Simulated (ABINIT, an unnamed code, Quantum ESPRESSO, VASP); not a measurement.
## TlCl (Fm-3m, 2 atoms in the cell) computed with different codes at matched settings

Self-consistent single point.

```
CELL_PARAMETERS angstrom
      0.00000     3.21955     3.21955
      3.21955     0.00000     3.21955
      3.21955     3.21955     0.00000
ATOMIC_POSITIONS crystal
  Tl 0.00000 0.00000 0.00000
  Cl 0.50000 0.50000 0.50000
```

All programs got the same cell, k-point mesh and kind of occupations (in the unnamed code's words: kpoints.mp_grid.grid = 5 5 5; scf.occupations.method = fermi_dirac; scf.occupations.width = 0.0007 Ry); potentials, basis and cutoffs are each program's usual ones.

| code | model | pressure (GPa) | gap on the mesh (eV) | cutoff |
|---|---|---|---|---|
| Quantum ESPRESSO | LDA (PZ), GBRV 1.5 ultrasoft (LDA) pseudopotentials | -3.28 | 2.751 | 40 Ry |
| VASP | LDA (PZ), VASP's LDA PAW potentials (set 64) | – | 2.733 | 300 eV |
| ABINIT | LDA (PW92), PAW (JTH v2.0 LDA PAW) | -2.81 | 2.753 | 26 Ha |
| unnamed code | LDA (PW92), default PAW files made with PBE | -2.57 | 2.749 | 30.9 Ry |

A dash marks a value that a program does not give, or that is left out as unsure.

Gaps are read on the mesh. Another mesh or the band path gives a smaller gap, so these values are not converged in the mesh.

The spread over the programs that give each value: pressure within 0.71 GPa; gap on the mesh within 0.020 eV.

The starting cell comes from a database of computed structures (which also holds hypothetical and non-ambient phases and stackings), without a prior relaxation at this level. On the unnamed code's run: Spin-orbit coupling is off. Another mesh or the band path of this cell gives a smaller gap, so this value is not converged in the mesh.

**Question.** Why do the programs differ, and what cannot be compared?

**Answer.** Differences of this kind can come from the potentials, where these differ, and from what each basis and cutoff leave unconverged. The zero of total energies and Fermi levels follows the potentials and each program's conventions, so they are not compared here. The unnamed code's pressure is given at a fixed set of plane waves, as the other plane-wave codes print theirs. The unnamed code's smearing width was typed in Ry to four decimals, so it matches the others to a few per cent. The same LDA comes in different parametrisations, which differ slightly.

VASP's run is marked for a possible Pulay error in its stress at this cutoff; no cutoff test was made.

Left out of this page: GPAW, CP2K, Elk, FLEUR and SIESTA (not drawn, or without a comparable value).

The unnamed code is a program for electronic structure.

Keys are those of the unnamed code.
